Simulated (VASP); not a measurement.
OSZICAR of a VASP run on B31CN31:

### OSZICAR
```
       N       E                     dE             d eps       ncg     rms          rms(c)
DAV:   1    -0.548049391006E+03   -0.54805E+03   -0.51546E-05   768   0.163E-02    0.163E-02
RMM:   2    -0.548049390004E+03    0.10021E-05   -0.30090E-05   637   0.905E-03    0.172E-02
RMM:   3    -0.548049384782E+03    0.52214E-05   -0.63244E-06   586   0.539E-03    0.175E-03
RMM:   4    -0.548049384907E+03   -0.12469E-06   -0.12747E-06   461   0.235E-03
   1 F= -.54804938E+03 E0= -.54804758E+03  d E =-.359995E-02  mag=     1.0000
```

### Question
Which electronic solver shows in the log?

### Answer
It is blocked Davidson (ALGO = Normal, or the opening steps of other solvers) and then RMM-DIIS (ALGO = Fast or VeryFast). The INCAR had ALGO = Fast.

### Question
How was spin treated?

### Answer
Collinear spin (ISPIN = 2): the summary line carries one mag value, 1.00 μB in the cell.

### Question
Can the final energy be trusted as converged?

### Answer
The calculation finished and met its thresholds. It stopped with EDIFF = 1E-6, NELM = 100 (PBE GGA, plane waves, VASP's PBE PAW potentials (set 64)).  The cell is charged, with a uniform compensating background.  The supercell is sampled at Γ alone, which is coarse: total energies, pressure and levels can be off, energies of defects by several tenths of an eV.

The cell is a supercell with a defect, built from BN (zinc blende): C_N-vac_B, charge +1. The total moment is imposed (NUPDOWN), so this need not be the lowest spin state.
